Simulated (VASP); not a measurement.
VASP inputs for TlSnF3 (strained cubic perovskite)

INCAR

```
LWAVE = .FALSE.
LREAL = .FALSE.
METAGGA = R2SCAN
ALGO = Normal
LASPH = .TRUE.
NELM = 120
ISMEAR = 0
ISIF = 2
PREC = Accurate
NSW = 0
SIGMA = 0.01
IBRION = -1
NBANDS = 32
ENCUT = 520
EDIFF = 1E-7
LCHARG = .FALSE.
```

KPOINTS

```
KPOINTS created by Atomic Simulation Environment
0
Gamma
6 6 6
0 0 0
```

KPOINTS_OPT

```
special points
5
Reciprocal
0.0000000000 0.0000000000 0.0000000000 1
0.0000000000 0.5000000000 0.0000000000 1
0.5000000000 0.5000000000 0.0000000000 1
0.5000000000 0.5000000000 0.5000000000 1
0.5000000000 0.5000000000 0.3500000000 1
```

POSCAR

```
Tl Sn F
 1.0000000000000000
     4.6280293924000002    0.0000000000000000    0.0000000000000000
     0.0000000000000000    4.6280293924000002    0.0000000000000000
     0.0000000000000000    0.0000000000000000    4.6280293924000002
 Tl  Sn  F
   1   1   3
Cartesian
  0.0000000000000000  0.0000000000000000  0.0000000000000000
  2.3140146961999997  2.3140146961999997  2.3140146961999997
  2.3140146961999997  2.3140146961999997  0.0000000000000000
  2.3140146961999997  0.0000000000000000  2.3140146961999997
  0.0000000000000000  2.3140146961999997  2.3140146961999997
```

VASP ran with the recommended PBE PAW datasets (48 valence electrons in the cell).

What does this run give?

gap between bands v and c 0.43 eV; least direct gap 1.67 eV; pressure 0.8 GPa.

Band v is the last that the valence electrons fill when counted band by band, and c is the next. Levels in eV from the top of v:

```json
{"point": "Γ", "v−1": "-6.06", "v": "-4.92", "c": "2.83", "c+1": "2.83"}
{"point": "X", "v−1": "-5.14", "v": "-2.90", "c": "0.93", "c+1": "2.81"}
{"point": "M", "v−1": "-5.21", "v": "-1.29", "c": "0.43", "c+1": "0.43"}
{"point": "R", "v−1": "-5.72", "v": "0.00", "c": "1.85", "c+1": "1.85"}
```

The r2SCAN single point behind this (5 atoms in its input) took 3.5 min on one MPI rank of Intel Xeon Platinum 8488C. The command was `mpirun -np 1 vasp_std`. The host was shared with other jobs, which can slow a run.
